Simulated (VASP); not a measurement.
Calculation: HSE06 screened hybrid (exact exchange on a k-mesh reduced by 3x3x1), VASP's PBE PAW potentials (set 64) (plane waves; VASP).

The input files of a VASP run:

File POSCAR:
```
PtSe2, 2 layers
3.7333240
  0.9999998844   0.0000000000   0.0000000000
 -0.4999999422   0.8660253700   0.0000000000
  0.0000000000   0.0000000000   6.3291247059
Se Pt
4 2
Cartesian
  0.5000004422   0.2886748347   2.1343363011
 -0.0000005000   0.5773505353   2.8356966738
  0.5000004422   0.2886748347   3.4934280322
 -0.0000005000   0.5773505353   4.1947884048
  0.9999998844   0.0000000000   2.4888059493
  0.0000000000   0.0000000000   3.8403187567
```

KPOINTS:
```
kpoints
0
G
 12 12 1
0 0 0
```

### INCAR
```
SYSTEM = PtSe2, 2 layers
PREC = Normal
ENCUT = 400
EDIFF = 1E-5
NELM = 50
ALGO = Normal
LREAL = .FALSE.
LASPH = .TRUE.
ISMEAR = 0
SIGMA = 0.05
GGA = PE
LMAXMIX = 6
LWAVE = .FALSE.
LCHARG = .FALSE.
NELMIN = 4
SYMPREC = 1E-4
HFSCREEN = 0.2
AEXX = 0.25
LHFCALC = .TRUE.
PRECFOCK = Fast
ISYM = 3
ISIF = 0
LVHAR = .TRUE.
NKREDX = 3
NKREDY = 3
```

POTCAR, in this order: Se Pt (PBE.64 set). Program: vasp_std. Read from the step before: WAVECAR.

What VASP printed:

File OSZICAR:
```
       N       E                     dE             d eps       ncg     rms          rms(c)
DAV:   1    -0.345228300254E+02   -0.34523E+02   -0.16181E+00   988   0.968E+00    0.301E+00
DAV:   2    -0.345487205467E+02   -0.25891E-01   -0.90516E-02  1056   0.200E+00    0.182E+00
DAV:   3    -0.345479551810E+02    0.76537E-03   -0.77971E-03  1032   0.470E-01    0.110E+00
DAV:   4    -0.345468084868E+02    0.11467E-02   -0.19685E-03  1058   0.336E-01    0.619E-01
DAV:   5    -0.345465711807E+02    0.23731E-03   -0.35571E-04  1150   0.109E-01    0.346E-01
DAV:   6    -0.345464724307E+02    0.98750E-04   -0.95017E-05  1034   0.732E-02    0.193E-01
DAV:   7    -0.345464463469E+02    0.26084E-04   -0.22157E-05   494   0.287E-02    0.110E-01
DAV:   8    -0.345464384626E+02    0.78843E-05   -0.63870E-06   494   0.173E-02
   1 F= -.34546438E+02 E0= -.34546438E+02  d E =-.965176E-11
```

File OUTCAR:
```
------------------------ aborting loop because EDIFF is reached ----------------------------------------
  volume of cell :      285.21
      direct lattice vectors                 reciprocal lattice vectors
     3.733323569  0.000000000  0.000000000     0.267857843  0.154647786  0.000000000
    -1.866661784  3.233153298  0.000000000     0.000000000  0.309295572  0.000000000
     0.000000000  0.000000000 23.628673164     0.000000000  0.000000000  0.042321462
 POSITION                                       TOTAL-FORCE (eV/Angst)
 -----------------------------------------------------------------------------------
      1.86666      1.07772      7.96817        -0.000000      0.000000      0.394655
     -0.00000      2.15544     10.58657         0.000000      0.000000     -0.507413
      1.86666      1.07772     13.04210        -0.000000      0.000000      0.507413
     -0.00000      2.15544     15.66050         0.000000     -0.000000     -0.394655
      0.00000      0.00000      9.29152        -0.000000      0.000000     -0.106202
      0.00000      0.00000     14.33715        -0.000000     -0.000000      0.106202
 -----------------------------------------------------------------------------------
    total drift:                                0.000000      0.000000      0.000000
  FREE ENERGIE OF THE ION-ELECTRON SYSTEM (eV)
  ---------------------------------------------------
  free  energy   TOTEN  =       -34.5464384626 eV

  energy  without entropy=      -34.5464384625  energy(sigma->0) =      -34.54643846

  exchange ACFDT corr.  =         0.00000000  see jH, gK, PRB 81, 115126
```
(Selected blocks of OUTCAR.)

Exact exchange is summed on a reduced mesh (NKRED).

The cell is a sheet with vacuum, built from PtSe2 (1T layered). The cell's shape comes from a PBE relaxation.
